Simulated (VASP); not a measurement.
OSZICAR of a VASP run on ZrN (rock salt):

OSZICAR:
```
       N       E                     dE             d eps       ncg     rms          rms(c)
DAV:   1     0.131970416043E+03    0.13197E+03   -0.95682E+03  6720   0.141E+03
DAV:   2    -0.164800933646E+02   -0.14845E+03   -0.14075E+03  8064   0.372E+02
DAV:   3    -0.234933613279E+02   -0.70133E+01   -0.68985E+01  9184   0.776E+01
DAV:   4    -0.237722762884E+02   -0.27891E+00   -0.27862E+00  9252   0.142E+01
DAV:   5    -0.237778106883E+02   -0.55344E-02   -0.55340E-02  9124   0.181E+00    0.228E+01
DAV:   6    -0.203852253116E+02    0.33926E+01   -0.17492E+01  8124   0.340E+01    0.948E+00
DAV:   7    -0.203193354502E+02    0.65890E-01   -0.11235E+00  8976   0.867E+00    0.657E+00
DAV:   8    -0.203042524041E+02    0.15083E-01   -0.19836E-01  7856   0.420E+00    0.107E+00
DAV:   9    -0.202977538534E+02    0.64986E-02   -0.52816E-02  8944   0.152E+00    0.426E-01
DAV:  10    -0.202975935325E+02    0.16032E-03   -0.38138E-03  7756   0.721E-01    0.230E-01
DAV:  11    -0.202975707278E+02    0.22805E-04   -0.30388E-04  7748   0.206E-01    0.364E-02
DAV:  12    -0.202975671878E+02    0.35399E-05   -0.61472E-06  9108   0.264E-02    0.753E-03
DAV:  13    -0.202975672094E+02   -0.21558E-07   -0.41592E-07  4584   0.704E-03
   1 F= -.20297567E+02 E0= -.20297631E+02  d E =0.190743E-03
```

### Question
Which electronic solver shows in the log?

### Answer
It is blocked Davidson (ALGO = Normal, or the opening steps of other solvers). The INCAR had ALGO = Normal.

### Question
Can the final energy be trusted as converged?

### Answer
Self-consistency was reached. It stopped with EDIFF = 1E-6, NELM = 100 (PBE GGA, plane waves, VASP's PBE PAW potentials (set 64)).

The compound is ZrN in the rock salt structure. The cell is strained from cubic to orthorhombic and was not relaxed, and atoms are displaced from their ideal sites, so the energy is not that of equilibrium ZrN. The electron count is odd and the run is not spin-polarised, which forces a metal.
